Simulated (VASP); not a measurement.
A convergence study with VASP on CsBr (CsCl type): one setting is varied, all else stays as given below, so the limit is that of these other settings.

```xyz
2
Lattice="4.2900 0.0000 0.0000 0.0000 4.2900 0.0000 0.0000 0.0000 4.2900" Properties=species:S:1:pos:R:3 pbc="T T T"
Cs     0.0000     0.0000     0.0000
Br     2.1450     2.1450     2.1450
```

Level of theory: PBE GGA, VASP's PBE PAW potentials (set 64) (plane waves; VASP). The tightest run used: 550 eV cut-off, 15×15×15 Γ-centred mesh, tetrahedra with Blöchl corrections, potentials Cs_sv Br.

Gaps are read on the run's mesh, which can miss a band edge.

Problem. The settings run are 3×3×3 mesh; 4×4×4 mesh; 5×5×5 mesh; 6×6×6 mesh; 7×7×7 mesh; 8×8×8 mesh; 9×9×9 mesh; 10×10×10 mesh; 11×11×11 mesh; 12×12×12 mesh; 13×13×13 mesh; 14×14×14 mesh; 15×15×15 mesh. From which on does the energy per atom stay within 0.005 eV/atom of the tightest run?

Solution. From 4×4×4 mesh on: it is off by 0.0006 there and by no more than 0.005 in any finer run, while 3×3×3 mesh is off by 0.0052.
```csv
setting,E (eV/atom),pressure (GPa),gap on the mesh (eV),irreducible k-points,difference judged (eV/atom)
3×3×3 mesh,-2.9978,1.11,4.502,4,0.0052
4×4×4 mesh,-3.0024,1.07,4.507,10,0.0006
5×5×5 mesh,-3.0029,1.06,4.508,10,0.0001
6×6×6 mesh,-3.0030,1.06,4.508,20,0.0000
7×7×7 mesh,-3.0030,1.06,4.508,20,0.0000
8×8×8 mesh,-3.0030,1.06,4.508,35,0.0000
9×9×9 mesh,-3.0030,1.06,4.508,35,0.0000
10×10×10 mesh,-3.0030,1.06,4.508,56,0.0000
11×11×11 mesh,-3.0030,1.06,4.508,56,0.0000
12×12×12 mesh,-3.0030,1.06,4.508,84,0.0000
13×13×13 mesh,-3.0030,1.06,4.508,84,0.0000
14×14×14 mesh,-3.0030,1.06,4.508,120,0.0000
15×15×15 mesh,-3.0030,1.06,4.508,120,0.0000
```

The compound is CsBr in the CsCl type structure. The cell was not relaxed at this level.
